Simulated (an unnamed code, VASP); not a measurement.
## ZrTeSe in two plane-wave programs

Wanted: the spread between two codes on one cell, functional and k mesh. The cell is taken from a series of runs on this material, whose earlier steps may have relaxed, scaled, displaced or heated it; both programs get it as it stands.

Main program and level: unnamed code; plane waves, with VASP 6.6.1 beside it; PBE.

### 1. The starting structure

The cell holds 3 atoms: 1 Zr, 1 Se and 1 Te. Its edges and angles: a = 3.811 Å, b = 3.870 Å, c = 30.000 Å, α = 90.0°, β = 90.0°, γ = 119.5°. Vacuum lies along c.

### 2. VASP: zone-centre phonons, PBE

Second derivatives magnify differences that forces hide, and they need a tight electronic threshold.

Lines of VASP's logs that name or quote its potential files are left out.

Input file INCAR:

```
SYSTEM = ZrTeSe
PREC = Accurate
ENCUT = 500
EDIFF = 1E-08
NELM = 120
ISMEAR = 1
SIGMA = 0.2
LREAL = .FALSE.
ALGO = Normal
GGA = PE
NBANDS = 18
LASPH = .TRUE.
LORBIT = 11
LWAVE = .FALSE.
LCHARG = .FALSE.
ISIF = 2
IBRION = 8
GGA_COMPAT = .FALSE.
NELMDL = -8
KPAR = 2
```

Input file POSCAR:

```
ZrTeSe
1.0
    3.8112030030      0.0000000000      0.0000000000
   -1.9056015015      3.3679577751      0.0000000000
    0.0000000000      0.0000000000     30.0000000000
Zr Se Te
1 1 1
Direct
    0.0003875083      0.0007750167      0.3367078085
    0.3312899606      0.6625799212      0.3867537389
    0.6683225310      0.3366450621      0.2732051193
```

Input file KPOINTS:

```
Automatic mesh
0
Gamma
12 12 1
0 0 0
```

The projector-augmented-wave data sets are Zr_sv, Se and Te (PBE family, release 64).

Run with:

```
$ mpirun -np 2 vasp_std
```

Numbers of over 12 decimals in the logs are rounded to 6 here.

Output:

```text
[banner, memory and clock lines left out]
running    2 mpi-ranks, on    1 nodes
 distrk:  each k-point on    1 cores,    2 groups
 distr:  one band on    1 cores,    1 groups

 POSCAR found type information on POSCAR ZrSeTe
 POSCAR found :  3 types and       3 ions
 LDA part: xc-table for (Slater+PW92), standard interpolation
 POSCAR, INCAR and KPOINTS ok, starting setup
 FFT: planning ... GRIDC
 FFT: planning ... GRID_SOFT
 FFT: planning ... GRID
 WAVECAR not read
 entering main loop
       N       E                     dE             d eps       ncg     rms          rms(c)
DAV:   1     0.176938771834E+03    0.17694E+03   -0.92003E+03  1940   0.916E+02
DAV:   2     0.826726238343E+00   -0.17611E+03   -0.17193E+03  2164   0.209E+02
DAV:   3    -0.183990359405E+02   -0.19226E+02   -0.19170E+02  2668   0.670E+01
DAV:   4    -0.198318388749E+02   -0.14328E+01   -0.14299E+01  2456   0.130E+01
DAV:   5    -0.198601854769E+02   -0.28347E-01   -0.28328E-01  2394   0.237E+00
DAV:   6    -0.198607780928E+02   -0.59262E-03   -0.59249E-03  2320   0.325E-01
DAV:   7    -0.198607918594E+02   -0.13767E-04   -0.13765E-04  2454   0.476E-02
DAV:   8    -0.198607923728E+02   -0.51335E-06   -0.51357E-06  2328   0.759E-03    0.124E+01
DAV:   9    -0.186210050222E+02    0.12398E+01   -0.56435E+00  1718   0.119E+01    0.581E+00
DAV:  10    -0.185439473735E+02    0.77058E-01   -0.10622E+00  1934   0.451E+00    0.234E+00
DAV:  11    -0.185217648179E+02    0.22183E-01   -0.18442E-01  2108   0.214E+00    0.830E-01
DAV:  12    -0.185211355396E+02    0.62928E-03   -0.13685E-02  2204   0.720E-01    0.313E-01
DAV:  13    -0.185198332433E+02    0.13023E-02   -0.38809E-03  2216   0.394E-01    0.102E-01
DAV:  14    -0.185194191278E+02    0.41412E-03   -0.76514E-04  2208   0.154E-01    0.613E-02
[...]
DAV:  24    -0.185197581716E+02   -0.50121E-05   -0.15208E-07  1926   0.950E-04    0.261E-04
DAV:  25    -0.185197597994E+02   -0.16279E-05   -0.12949E-08  1776   0.376E-04    0.217E-04
DAV:  26    -0.185197614240E+02   -0.16245E-05   -0.34388E-08  1784   0.430E-04    0.898E-05
DAV:  27    -0.185197616428E+02   -0.21880E-06   -0.28401E-10  1808   0.116E-04    0.583E-05
DAV:  28    -0.185197617632E+02   -0.12040E-06    0.57255E-10  1442   0.743E-05    0.252E-05
DAV:  29    -0.185197618025E+02   -0.39277E-07    0.79980E-10  1444   0.455E-05    0.148E-05
DAV:  30    -0.185197618128E+02   -0.10374E-07    0.10187E-09  1298   0.190E-05    0.667E-06
DAV:  31    -0.185197618182E+02   -0.53783E-08    0.10332E-09  1218   0.134E-05
   1 F= -.18519762E+02 E0= -.18519394E+02  d E =-.110364E-02
 Linear response reoptimize wavefunctions to high precision
DAV:   1    -0.185197618188E+02   -0.61164E-09    0.10409E-09  1174   0.482E-06
DAV:   2    -0.185197618188E+02    0.54570E-10    0.10416E-09  1024   0.184E-06
DAV:   3    -0.185197618188E+02   -0.29104E-10    0.10488E-09  1014   0.100E-06
 Linear response DOF=           9
 Linear response progress:
  Degree of freedom:   1/  9
       N       E                     dE             d eps       ncg     rms          rms(c)
RMM:   1    -0.715468781375E+00   -0.71547E+00    0.32679E+00  2764   0.154E+01
RMM:   2    -0.664143852698E+00    0.51325E-01   -0.26056E-01  4336   0.310E+00    0.206E-01
RMM:   3    -0.666437589496E+00   -0.22937E-02   -0.39862E-02  4984   0.960E-01    0.833E-02
RMM:   4    -0.668949731905E+00   -0.25121E-02   -0.73771E-03  6598   0.322E-01    0.534E-02
RMM:   5    -0.669409297341E+00   -0.45957E-03   -0.82206E-04  6637   0.111E-01    0.224E-02
RMM:   6    -0.669394670275E+00    0.14627E-04   -0.12176E-04  6870   0.531E-02    0.359E-03
RMM:   7    -0.669367830342E+00    0.26840E-04   -0.49676E-05  7117   0.284E-02    0.155E-03
RMM:   8    -0.669364605916E+00    0.32244E-05   -0.42791E-05  7244   0.176E-02    0.113E-03
RMM:   9    -0.669371107412E+00   -0.65015E-05   -0.33706E-05  7255   0.118E-02    0.560E-04
RMM:  10    -0.669377011506E+00   -0.59041E-05   -0.28411E-05  7177   0.859E-03    0.172E-04
RMM:  11    -0.669378795026E+00   -0.17835E-05   -0.23326E-05  7365   0.650E-03    0.114E-04
RMM:  12    -0.669379363542E+00   -0.56852E-06   -0.19779E-05  7419   0.509E-03    0.136E-04
[...]
RMM:   9    -0.808176833341E-01   -0.13731E-05    0.14271E-06  6914   0.168E-03    0.276E-04
RMM:  10    -0.808183002735E-01   -0.61694E-06   -0.16037E-06  6964   0.929E-04    0.437E-05
RMM:  11    -0.808180486666E-01    0.25161E-06    0.87144E-07  7072   0.518E-04    0.513E-05
RMM:  12    -0.808180530881E-01   -0.44215E-08   -0.61627E-07  7166   0.295E-04    0.161E-05
RMM:  13    -0.808181030970E-01   -0.50009E-07    0.21385E-07  7032   0.172E-04    0.758E-06
RMM:  14    -0.808180802600E-01    0.22837E-07   -0.21455E-07  6973   0.101E-04    0.113E-05
RMM:  15    -0.808181125801E-01   -0.32320E-07    0.54914E-08  6979   0.630E-05    0.382E-06
RMM:  16    -0.808181293165E-01   -0.16736E-07   -0.55784E-08  7192   0.394E-05    0.312E-06
RMM:  17    -0.808181178134E-01    0.11503E-07    0.38710E-08  6748   0.263E-05    0.331E-06
RMM:  18    -0.808181233068E-01   -0.54935E-08   -0.29489E-08  6947   0.182E-05    0.113E-06
 first order change of Fermi-energy  -0.83284E-03
 force on displaced ion       2 direction 1 :  -4.067   0.010   0.000
 Linear response progress:
  Degree of freedom:   5/  9
[...]
RMM:   6    -0.114630798194E+00    0.13526E-04   -0.23827E-05  3721   0.177E-02    0.524E-03
RMM:   7    -0.114612682111E+00    0.18116E-04   -0.55869E-06  3718   0.985E-03    0.135E-03
RMM:   8    -0.114612684960E+00   -0.28494E-08   -0.12382E-06  3921   0.475E-03    0.622E-04
RMM:   9    -0.114612235457E+00    0.44950E-06    0.30987E-06  3922   0.249E-03    0.251E-04
RMM:  10    -0.114612188899E+00    0.46558E-07    0.29269E-06  3975   0.132E-03    0.141E-04
RMM:  11    -0.114611270015E+00    0.91888E-06    0.12874E-06  3879   0.789E-04    0.824E-05
RMM:  12    -0.114610960564E+00    0.30945E-06    0.97587E-07  3923   0.462E-04    0.482E-05
RMM:  13    -0.114610700426E+00    0.26014E-06    0.23508E-07  3713   0.327E-04    0.301E-05
RMM:  14    -0.114610741326E+00   -0.40900E-07    0.59745E-07  3947   0.180E-04    0.152E-05
RMM:  15    -0.114610763912E+00   -0.22586E-07    0.17925E-07  4020   0.102E-04    0.124E-05
RMM:  16    -0.114610748880E+00    0.15032E-07    0.19298E-07  3839   0.621E-05    0.583E-06
RMM:  17    -0.114610786268E+00   -0.37388E-07    0.35001E-08  3658   0.445E-05    0.478E-06
RMM:  18    -0.114610799570E+00   -0.13302E-07    0.63792E-08  3647   0.335E-05    0.217E-06
RMM:  19    -0.114610806312E+00   -0.67424E-08    0.12424E-08  3841   0.225E-05    0.108E-06
 first order change of Fermi-energy  -0.10086E+01
 force on displaced ion       2 direction 3 :   0.000   0.148  -7.575
 Linear response progress:
  Degree of freedom:   7/  9
       N       E                     dE             d eps       ncg     rms          rms(c)
RMM:   1    -0.452716457936E-01   -0.45272E-01   -0.10167E-02  6598   0.814E-01
RMM:   2    -0.422318360016E-01    0.30398E-02   -0.57890E-03  5475   0.284E-01    0.656E-02
RMM:   3    -0.423651244708E-01   -0.13329E-03   -0.54530E-04  5620   0.923E-02    0.429E-02
RMM:   4    -0.424600142339E-01   -0.94890E-04   -0.14671E-04  6059   0.397E-02    0.277E-02
RMM:   5    -0.426082633357E-01   -0.14825E-03   -0.42338E-05  5521   0.293E-02    0.383E-03
RMM:   6    -0.426042543589E-01    0.40090E-05   -0.13613E-05  6284   0.110E-02    0.244E-03
RMM:   7    -0.426053635178E-01   -0.11092E-05   -0.25197E-06  6640   0.526E-03    0.841E-04
RMM:   8    -0.426041055387E-01    0.12580E-05   -0.38535E-06  6792   0.235E-03    0.463E-04
RMM:   9    -0.426046545359E-01   -0.54900E-06   -0.27263E-06  6753   0.133E-03    0.227E-04
RMM:  10    -0.426050480000E-01   -0.39346E-06    0.77231E-07  6925   0.725E-04    0.150E-04
RMM:  11    -0.426052815129E-01   -0.23351E-06   -0.60068E-07  6881   0.418E-04    0.315E-05
RMM:  12    -0.426052779910E-01    0.35219E-08    0.35232E-07  7151   0.235E-04    0.175E-05
RMM:  13    -0.426053028022E-01   -0.24811E-07   -0.33441E-07  7056   0.138E-04    0.110E-05
RMM:  14    -0.426053212353E-01   -0.18433E-07    0.90250E-08  7116   0.837E-05    0.418E-06
RMM:  15    -0.426053360421E-01   -0.14807E-07   -0.12151E-07  7062   0.521E-05    0.479E-06
RMM:  16    -0.426053322968E-01    0.37453E-08    0.46019E-08  6894   0.340E-05    0.333E-06
 first order change of Fermi-energy  -0.97089E-03
 force on displaced ion       3 direction 1 :  -2.359  -0.002   0.002
 Linear response progress:
  Degree of freedom:   8/  9
       N       E                     dE             d eps       ncg     rms          rms(c)
RMM:   1    -0.458390495735E-01   -0.45839E-01   -0.97470E-03  3850   0.814E-01
RMM:   2    -0.426917361174E-01    0.31473E-02   -0.58257E-03  3148   0.284E-01    0.665E-02
RMM:   3    -0.428272681915E-01   -0.13553E-03   -0.56786E-04  3272   0.942E-02    0.439E-02
RMM:   4    -0.429201677587E-01   -0.92900E-04   -0.14853E-04  3536   0.399E-02    0.292E-02
RMM:   5    -0.430743302597E-01   -0.15416E-03   -0.42702E-05  3181   0.298E-02    0.399E-03
RMM:   6    -0.430726538696E-01    0.16764E-05   -0.12902E-05  3653   0.112E-02    0.289E-03
RMM:   7    -0.430722930740E-01    0.36080E-06   -0.45635E-06  3788   0.557E-03    0.101E-03
RMM:   8    -0.430722510462E-01    0.42028E-07   -0.58651E-06  3947   0.253E-03    0.583E-04
RMM:   9    -0.430723033177E-01   -0.52271E-07   -0.14473E-06  3879   0.145E-03    0.236E-04
RMM:  10    -0.430725184629E-01   -0.21515E-06   -0.22104E-07  4047   0.802E-04    0.103E-04
RMM:  11    -0.430726098557E-01   -0.91393E-07    0.13428E-08  4074   0.448E-04    0.545E-05
RMM:  12    -0.430726330915E-01   -0.23236E-07   -0.23466E-08  4094   0.255E-04    0.149E-05
RMM:  13    -0.430726271420E-01    0.59495E-08   -0.79015E-08  4142   0.151E-04    0.131E-05
 first order change of Fermi-energy  -0.26080E-01
 force on displaced ion       3 direction 2 :  -0.000  -2.437   0.144
 Linear response progress:
  Degree of freedom:   9/  9
       N       E                     dE             d eps       ncg     rms          rms(c)
RMM:   1    -0.827709736866E-01   -0.82771E-01    0.16619E-03  3962   0.856E-01
RMM:   2    -0.784424925705E-01    0.43285E-02   -0.62635E-03  3232   0.305E-01    0.131E-01
RMM:   3    -0.784114474726E-01    0.31045E-04   -0.54615E-04  3214   0.107E-01    0.925E-02
RMM:   4    -0.784673593127E-01   -0.55912E-04   -0.18877E-04  3472   0.508E-02    0.595E-02
RMM:   5    -0.785030477333E-01   -0.35688E-04   -0.59941E-05  3422   0.320E-02    0.265E-02
RMM:   6    -0.785316196917E-01   -0.28572E-04   -0.29683E-05  3316   0.222E-02    0.660E-03
RMM:   7    -0.785304668612E-01    0.11528E-05   -0.10320E-05  3771   0.112E-02    0.267E-03
RMM:   8    -0.785285776748E-01    0.18892E-05   -0.50995E-06  3870   0.518E-03    0.169E-03
RMM:   9    -0.785291667310E-01   -0.58906E-06   -0.44416E-06  3864   0.276E-03    0.853E-04
RMM:  10    -0.785295735854E-01   -0.40685E-06   -0.46969E-07  3761   0.189E-03    0.395E-04
RMM:  11    -0.785297295483E-01   -0.15596E-06   -0.21593E-06  3927   0.917E-04    0.141E-04
RMM:  12    -0.785299524871E-01   -0.22294E-06   -0.64494E-08  3937   0.509E-04    0.790E-05
RMM:  13    -0.785305077722E-01   -0.55529E-06   -0.62928E-07  3852   0.329E-04    0.426E-05
RMM:  14    -0.785307073739E-01   -0.19960E-06   -0.28881E-07  3859   0.191E-04    0.476E-05
RMM:  15    -0.785310001593E-01   -0.29279E-06   -0.50532E-07  3547   0.150E-04    0.413E-05
RMM:  16    -0.785310497218E-01   -0.49563E-07   -0.37831E-07  3729   0.864E-05    0.198E-05
RMM:  17    -0.785310843828E-01   -0.34661E-07   -0.21285E-07  3972   0.494E-05    0.488E-06
RMM:  18    -0.785310875594E-01   -0.31767E-08   -0.36533E-08  3667   0.335E-05    0.487E-06
 first order change of Fermi-energy  -0.61873E+00
 force on displaced ion       3 direction 3 :   0.000   0.132  -7.785
 Linear response finished
```

From OUTCAR (step 2):

```text
ion  position               nearest neighbor table
   1  0.000  0.001  0.337-   2 2.68   2 2.68   2 2.69   3 2.92   3 2.92   3 2.94
   2  0.331  0.663  0.387-   1 2.68   1 2.68   1 2.69
   3  0.668  0.337  0.273-   1 2.92   1 2.92   1 2.94

  LATTYP: Found a base centered orthorhombic cell.
 ALAT       =     3.8112030030
 B/A-ratio  =     1.7673987832
 C/A-ratio  =     7.8715303216

 Subroutine GETGRP returns: Found  2 space group operations
 (whereof  2 operations were pure point group operations)

The static configuration has the point symmetry C_1h.

 Found     43 irreducible k-points:

   k-points           NKPTS =     43   k-points in BZ     NKDIM =     43   number of bands    NBANDS=     18

   dimension x,y,z NGX =    28 NGY =   28 NGZ =  224
   dimension x,y,z NGXF=    56 NGYF=   56 NGZF=  448

   ENCUT  =  500.0 eV  36.75 Ry    6.06 a.u.   6.95  7.06 54.70*2*pi/ulx,y,z

   NELECT =      24.0000    total number of electrons

 k-points in reciprocal lattice and weights: Automatic mesh
   0.00000000  0.00000000  0.00000000       0.007
   0.08333333 -0.00000000  0.00000000       0.028
   0.16666667  0.00000000  0.00000000       0.028
   0.25000000  0.00000000  0.00000000       0.028
   0.33333333  0.00000000  0.00000000       0.028
   0.41666667  0.00000000  0.00000000       0.028
   0.50000000  0.00000000  0.00000000       0.014
   0.00000000  0.08333333  0.00000000       0.014
   0.08333333  0.08333333  0.00000000       0.028
[...]
0.16666667  0.41666667  0.00000000       0.014
   0.00000000  0.50000000  0.00000000       0.007

 average (electrostatic) potential at core
       1 -87.2910       2 -60.7731       3 -96.5125

  Total        0.7944654      0.1864762      0.0393310      0.0000000     -0.0005540      0.0000000
  in kB        3.3054880      0.7758612      0.1636423      0.0000000     -0.0023050      0.0000000
  external PRESSURE =       1.4149972 kB  Pullay stress =       0.0000000 kB

  energy-cutoff  :      500.00
  volume of cell :      385.08
      direct lattice vectors                 reciprocal lattice vectors
     3.811203003  0.000000000  0.000000000     0.262384344  0.148457918  0.000000000
    -1.905601502  3.367957775  0.000000000     0.000000000  0.296915836  0.000000000
     0.000000000  0.000000000 30.000000000     0.000000000  0.000000000  0.033333333

 POSITION                                       TOTAL-FORCE (eV/Angst)
 -----------------------------------------------------------------------------------
     -0.00000      0.00261     10.10123        -0.000000      0.000588     -0.003207
      0.00000      2.23154     11.60261        -0.000000     -0.000643      0.016342
      1.90560      1.13381      8.19615         0.000000      0.000055     -0.013135
 -----------------------------------------------------------------------------------
    total drift:                                0.000000      0.000148      0.000047

 Eigenvectors and eigenvalues of the dynamical matrix
 ----------------------------------------------------

   1 f  =    7.244978 THz    45.521539 2PiTHz  241.666450 cm-1    29.962808 meV
             X         Y         Z           dx          dy          dz
     -0.000000  0.002610 10.101234     0.000000   -0.028890    0.813736
      0.000000  2.231541 11.602612     0.000000    0.021220   -0.499252
      1.905602  1.133806  8.196154    -0.000000    0.007468   -0.295364

   2 f  =    4.620528 THz    29.031636 2PiTHz  154.124235 cm-1    19.108961 meV
             X         Y         Z           dx          dy          dz
     -0.000000  0.002610 10.101234    -0.000000   -0.012772   -0.175528
      0.000000  2.231541 11.602612     0.000000    0.038625   -0.695406
      1.905602  1.133806  8.196154    -0.000000   -0.020079    0.695372

   3 f  =    4.391217 THz    27.590827 2PiTHz  146.475217 cm-1    18.160604 meV
             X         Y         Z           dx          dy          dz
     -0.000000  0.002610 10.101234    -0.000000   -0.611550   -0.020288
      0.000000  2.231541 11.602612     0.000000    0.782909    0.044744
      1.905602  1.133806  8.196154    -0.000000   -0.101599   -0.018028

   4 f  =    4.304844 THz    27.048134 2PiTHz  143.594149 cm-1    17.803397 meV
             X         Y         Z           dx          dy          dz
     -0.000000  0.002610 10.101234     0.582288   -0.000000   -0.000000
      0.000000  2.231541 11.602612    -0.800927    0.000000   -0.000000
      1.905602  1.133806  8.196154     0.139483   -0.000000    0.000000

   5 f  =    2.823444 THz    17.740221 2PiTHz   94.179949 cm-1    11.676820 meV
             X         Y         Z           dx          dy          dz
     -0.000000  0.002610 10.101234    -0.000000    0.566624    0.015494
      0.000000  2.231541 11.602612    -0.000000    0.345108    0.007283
      1.905602  1.133806  8.196154     0.000000   -0.747782   -0.019160

   6 f  =    2.746585 THz    17.257305 2PiTHz   91.616225 cm-1    11.358959 meV
             X         Y         Z           dx          dy          dz
     -0.000000  0.002610 10.101234     0.596791    0.000000   -0.000000
      0.000000  2.231541 11.602612     0.304599    0.000000   -0.000000
      1.905602  1.133806  8.196154    -0.742334   -0.000000   -0.000000

   7 f/i=    0.000657 THz     0.004127 2PiTHz    0.021907 cm-1     0.002716 meV
             X         Y         Z           dx          dy          dz
     -0.000000  0.002610 10.101234    -0.000000   -0.016157   -0.553275
      0.000000  2.231541 11.602612    -0.000000   -0.015067   -0.514656
      1.905602  1.133806  8.196154    -0.000000   -0.018907   -0.654347

   8 f/i=    0.006053 THz     0.038033 2PiTHz    0.201913 cm-1     0.025034 meV
             X         Y         Z           dx          dy          dz
     -0.000000  0.002610 10.101234     0.552069   -0.000000   -0.000000
      0.000000  2.231541 11.602612     0.515495   -0.000000   -0.000000
      1.905602  1.133806  8.196154     0.655351   -0.000000   -0.000000

   9 f/i=    0.009793 THz     0.061529 2PiTHz    0.326648 cm-1     0.040499 meV
             X         Y         Z           dx          dy          dz
     -0.000000  0.002610 10.101234    -0.000000   -0.551077    0.016075
      0.000000  2.231541 11.602612    -0.000000   -0.515544    0.015214
      1.905602  1.133806  8.196154    -0.000000   -0.655502    0.018860

 ELASTIC MODULI CONTR FROM IONIC RELAXATION (kBar)
 Direction    XX          YY          ZZ          XY          YZ          ZX
 --------------------------------------------------------------------------------
 XX         -93.1380    -55.0060   -125.2497      0.0000     46.5194     -0.0000
 YY         -55.0060    -84.2457   -119.2328      0.0000    -39.6132     -0.0000
 ZZ        -125.2497   -119.2328   -213.6039      0.0000      2.7877     -0.0000
 XY           0.0000      0.0000      0.0000    -22.9880      0.0000     46.0891
 YZ          46.5194    -39.6132      2.7877      0.0000   -119.9423     -0.0000
 ZX          -0.0000     -0.0000     -0.0000     46.0891     -0.0000    -97.9429
 --------------------------------------------------------------------------------
```

[end of part 1 of 2]

[Lines on the potential files, build, host, timing and source positions are cut from VASP's logs without a mark.]

[Logs are printed without paths, hosts, clocks, repeated set-up lines and the standing remarks that a program may print on its own settings, such as how far it seeks lower states.]

[Hosts, paths, dates, database ids (printed as entryN), source tags and the programs' standing remarks are cut or masked in the printed files.]

[VASP runs that did not converge can be left out without a line of their own.]
